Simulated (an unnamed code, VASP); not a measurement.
# ZrN in two plane-wave programs, part 2 of 2

Aim: how closely do two programs agree when they are given the same cell, functional and k mesh? Of the first pair: The cell is taken from a series of runs on this material, whose earlier steps may have relaxed, scaled, displaced or heated it; both programs get it as it stands.

VASP 6.6.1 and the unnamed code.

So far: The structure; the unnamed code: relaxation of cell and atoms, PBEsol; VASP: relaxation of cell and atoms, PBEsol; Differences.

### 5. The unnamed code: relaxation, PBEsol

Level of this step: the unnamed code beside VASP: Kohn-Sham DFT, plane waves, PBEsol (unnamed code).

This run makes the geometry at which the two programs are then compared.

The structure compared here is the end of the unnamed-code relaxation.

The input, input.yaml:

```yaml
crystal:
  lattice:
    - [0.0, 2.2763335005, 2.2763335005]
    - [2.2763335005, 0.0, 2.2763335005]
    - [2.2763335005, 2.2763335005, 0.0]
  atoms:
    - { symbol: Zr, position: [0.0, 0.0, 0.0] }
    - { symbol: "N", position: [0.5, 0.5, 0.5] }
kpoints:
  mp_grid: { grid: [16, 16, 16] }
scf:
  occupations: { method: fermi_dirac, width: 0.05 }
hamiltonian:
  xc: pbesol
  pseudopotentials: { kind: paw, paw: { folder: soft_1 }, xc_functional: pbe }
basis:
  ecutwfc: 600
output:
  forces: true
  stress: true
relax:
  f_tol: 0.005
  max_steps: 70
  cell: { stress_tol: 0.02, p_target: 5 }
```

On the command line:

```bash
dft run input.yaml --threads 4 --pin off --max-ram 10240MiB --backend cpu --events-out ev --progress --plain --runs-dir out
```

Numbers of over 12 decimals in the logs are rounded to 6 here.

Log:

```text
[...]
Crystal: 2 atoms, lattice volume = 23.591 Å³
Basis set: ecut = 600 eV, 749 PW (Γ), exchange–correlation on 54×54×54 points (8 copies of the dense FFT grid, shifted against one another)
Bands: 13, of which v1, the nominal top of the filled ones, is band 9 counted from 1 (8 counted from 0)
Symmetry: 48 space group operations
[...]
k-points: 145 of 4096
[...]
4.998078      -0.000000      -0.000000
       -0.000000       4.998078      -0.000000
       -0.000000      -0.000000       4.998078
  P = ⅓ Tr σ = 4.9981 GPa (49.981 kbar)
--- Relaxed structure (4 steps of the walk, 4 accepted, 1 SCFs on fresh bases) ---
[...]
cell:  # Å, volume = 23.1719 Å³
    - [0, 2.262787, 2.262787]
    - [2.262787, 0, 2.262787]
    - [2.262787, 2.262787, 0]
  atoms:
    - { symbol: Zr, position: [0, 0, 0] }
    - { symbol: N, position: [0.5, 0.5, 0.5] }
[key lines of the parts left out:]
SCF converged after 9 iterations
Free energy (F): -4510.995557 eV
Fermi energy:    18.225428 eV
```

Elapsed: 4.6 s, on 4 threads of Arm Neoverse V2, shared host; peak memory 0.39 GiB.

### 6. VASP: single point, PBEsol, pair 2

The same cell, functional, mesh and smearing now go to VASP, with its own data sets.

The input, INCAR:

```
SYSTEM = ZrN
PREC = Accurate
ENCUT = 600
EDIFF = 1E-06
NELM = 120
ISMEAR = -1
SIGMA = 0.05
LREAL = .FALSE.
ALGO = Normal
GGA = PS
NBANDS = 14
LASPH = .TRUE.
LORBIT = 11
LWAVE = .FALSE.
LCHARG = .FALSE.
ISIF = 2
GGA_COMPAT = .FALSE.
KPAR = 2
```

The input, POSCAR:

```
ZrN
1.0
    0.0000000000      2.2627870297      2.2627870297
    2.2627870297      0.0000000000      2.2627870297
    2.2627870297      2.2627870297      0.0000000000
Zr N
1 1
Direct
    0.0000000000      0.0000000000      0.0000000000
    0.5000000000      0.5000000000      0.5000000000
```

The input, KPOINTS:

```
Automatic mesh
0
Gamma
16 16 16
0 0 0
```

The projector-augmented-wave data sets are Zr_sv and N (PBE family, release 64).

On the command line:

```bash
mpirun -np 2 vasp_std
```

Log:

```text
[banner, memory and clock lines left out]
running    2 mpi-ranks, on    1 nodes
[...]
[... a notice as in an earlier step ...]

 LDA part: xc-table for (Slater+PW92), standard interpolation
 POSCAR, INCAR and KPOINTS ok, starting setup
[...]
entering main loop
       N       E                     dE             d eps       ncg     rms          rms(c)
DAV:   1     0.135436452355E+03    0.13544E+03   -0.10311E+04  4068   0.137E+03
DAV:   2    -0.186361894759E+02   -0.15407E+03   -0.14488E+03  5154   0.361E+02
DAV:   3    -0.246053432624E+02   -0.59692E+01   -0.59088E+01  5554   0.694E+01
DAV:   4    -0.247516381342E+02   -0.14629E+00   -0.14621E+00  5192   0.897E+00
[...]
DAV:  11    -0.215496754047E+02    0.10989E-03   -0.56888E-04  4756   0.228E-01    0.638E-02
DAV:  12    -0.215496704567E+02    0.49479E-05   -0.11886E-05  5054   0.312E-02    0.565E-03
DAV:  13    -0.215496702943E+02    0.16240E-06   -0.27283E-07  2606   0.560E-03
   1 F= -.21549670E+02 E0= -.21546894E+02  d E =-.555331E-02
```

Hardware: 2 MPI ranks of Intel Xeon Platinum 8559C (Emerald Rapids), shared host.

Parts of OUTCAR (step 6):

```text
  Total        0.7552519      0.7552519      0.7552519      0.0000000      0.0000000     -0.0000000
  in kB       52.2205435     52.2205435     52.2205435      0.0000000      0.0000000     -0.0000000
  external PRESSURE =      52.2205435 kB  Pullay stress =       0.0000000 kB

 POSITION                                       TOTAL-FORCE (eV/Angst)
 -----------------------------------------------------------------------------------
      0.00000      0.00000      0.00000         0.000000      0.000000      0.000000
      2.26279      2.26279      2.26279         0.000000      0.000000     -0.000000
 -----------------------------------------------------------------------------------
    total drift:                                0.000000      0.000000      0.000000

  FREE ENERGIE OF THE ION-ELECTRON SYSTEM (eV)
  ---------------------------------------------------
  free  energy   TOTEN  =       -21.5496702943 eV

  energy  without entropy=      -21.5441169840  energy(sigma->0) =      -21.54689364

[... 1 part as in an earlier step ...]

[... 2 further parts left out ...]
[key lines of the parts left out:]
E-fermi :  12.3208
```

The run ends at a pressure of 5.22 GPa.

### 7. Comparison

What differs besides the data sets and the points named for the pairs above, as far as they apply: the unnamed code's pressure holds a Pulay correction, VASP's none. Total energies have different zeros and are not compared.

Both answers:

| quantity | unnamed code | VASP | difference |
| --- | --- | --- | --- |
| pressure (GPa) | 5.00 | 5.22 | -0.22 |

### 8. The unnamed code: relaxation, PBEsol

This run makes the geometry at which the two programs are then compared. The cell compared in this pair holds 23.96 Å³, against 23.17 Å³ for the pair before.

The structure compared here is the end of the unnamed-code relaxation.

Edit input.yaml of step 5 so:

```diff
@@ -23,2 +23,2 @@
   max_steps: 70
-  cell: { stress_tol: 0.02, p_target: 5 }
+  cell: { stress_tol: 0.02, p_target: -4 }
```

On the command line:

```bash
dft run input.yaml --threads 4 --pin off --max-ram 10240MiB --backend cpu --events-out ev --progress --plain --runs-dir out
```

Log:

```text
[...]
Crystal: 2 atoms, lattice volume = 23.591 Å³
Basis set: ecut = 600 eV, 749 PW (Γ), exchange–correlation on 54×54×54 points (8 copies of the dense FFT grid, shifted against one another)
Bands: 13, of which v1, the nominal top of the filled ones, is band 9 counted from 1 (8 counted from 0)
Symmetry: 48 space group operations
[...]
k-points: 145 of 4096
[...]
-4.000461      -0.000000      -0.000000
       -0.000000      -4.000461      -0.000000
       -0.000000      -0.000000      -4.000461
  P = ⅓ Tr σ = -4.0005 GPa (-40.005 kbar)
--- Relaxed structure (4 steps of the walk, 4 accepted, 1 SCFs on fresh bases) ---
[...]
cell:  # Å, volume = 23.9563 Å³
    - [0, 2.288037, 2.288037]
    - [2.288037, 0, 2.288037]
    - [2.288037, 2.288037, 0]
  atoms:
    - { symbol: Zr, position: [0, 0, 0] }
    - { symbol: N, position: [0.5, 0.5, 0.5] }
[key lines of the parts left out:]
SCF converged after 9 iterations
Free energy (F): -4510.997353 eV
Fermi energy:    17.593777 eV
```

It took 4.5 s on 4 threads of Arm Neoverse V2, shared host; peak memory 0.39 GiB.

### 9. VASP: single point, PBEsol, pair 3

The same cell, functional, mesh and smearing now go to VASP, with its own data sets.

INCAR is that of step 6.

The input, POSCAR:

```
ZrN
1.0
    0.0000000000      2.2880368894      2.2880368894
    2.2880368894      0.0000000000      2.2880368894
    2.2880368894      2.2880368894      0.0000000000
Zr N
1 1
Direct
    0.0000000000      0.0000000000      0.0000000000
    0.5000000000      0.5000000000      0.5000000000
```

KPOINTS is that of step 6.

On the command line:

```bash
mpirun -np 2 vasp_std
```

Log:

```text
[... set-up lines as in an earlier step ...]
 entering main loop
       N       E                     dE             d eps       ncg     rms          rms(c)
DAV:   1     0.136369583766E+03    0.13637E+03   -0.10099E+04  4068   0.135E+03
DAV:   2    -0.184722518270E+02   -0.15484E+03   -0.14592E+03  5226   0.360E+02
DAV:   3    -0.246070399352E+02   -0.61348E+01   -0.60924E+01  5498   0.702E+01
DAV:   4    -0.247651440277E+02   -0.15810E+00   -0.15800E+00  5274   0.936E+00
[...]
DAV:  11    -0.215537999731E+02    0.93031E-04   -0.51818E-04  4684   0.217E-01    0.639E-02
DAV:  12    -0.215537945084E+02    0.54647E-05   -0.12636E-05  5106   0.306E-02    0.621E-03
DAV:  13    -0.215537943664E+02    0.14195E-06   -0.31795E-07  2680   0.561E-03
   1 F= -.21553794E+02 E0= -.21550952E+02  d E =-.568422E-02
```

Parts of OUTCAR (step 9):

```text
  Total       -0.5723329     -0.5723329     -0.5723329      0.0000000      0.0000000      0.0000000
  in kB      -38.2772048    -38.2772048    -38.2772048      0.0000000      0.0000000      0.0000000
  external PRESSURE =     -38.2772048 kB  Pullay stress =       0.0000000 kB

 POSITION                                       TOTAL-FORCE (eV/Angst)
 -----------------------------------------------------------------------------------
      0.00000      0.00000      0.00000         0.000000      0.000000      0.000000
      2.28804      2.28804      2.28804         0.000000      0.000000     -0.000000
 -----------------------------------------------------------------------------------
    total drift:                                0.000000      0.000000      0.000000

  FREE ENERGIE OF THE ION-ELECTRON SYSTEM (eV)
  ---------------------------------------------------
  free  energy   TOTEN  =       -21.5537943664 eV

  energy  without entropy=      -21.5481101450  energy(sigma->0) =      -21.55095226

[... 1 part as in an earlier step ...]

[... 2 further parts left out ...]
[key lines of the parts left out:]
E-fermi :  11.8845
```

The run ends at a pressure of -3.83 GPa.

### 10. Side by side

Compared:

| quantity | unnamed code | VASP | difference |
| --- | --- | --- | --- |
| pressure (GPa) | -4.00 | -3.83 | -0.17 |

### 11. Results

```json
{
 "difference in volume (relaxation of cell and atoms, PBEsol)": "-0.072 %",
 "difference in pressure (single point, PBEsol, pair 2)": "-0.22 GPa",
 "difference in pressure (single point, PBEsol, pair 3)": "-0.17 GPa"
}
```

**Reading.** The difference in pressure is -0.22 GPa (single point, PBEsol, pair 2), within the 1 GPa picked in this series as the mark of a large difference. 4 further pairs of this series are not shown here. Such differences can come from data sets, numerical settings and the points named under the comparisons, not from the functional's error against experiment.

[Lines on the potential files, build, host, timing and source positions are cut from VASP's logs without a mark.]

[Logs are printed without paths, hosts, clocks, repeated set-up lines and the standing remarks that a program may print on its own settings, such as how far it seeks lower states.]

[Hosts, paths, dates, database ids (printed as entryN), source tags and the programs' standing remarks are cut or masked in the printed files.]

[VASP runs that did not converge can be left out without a line of their own.]
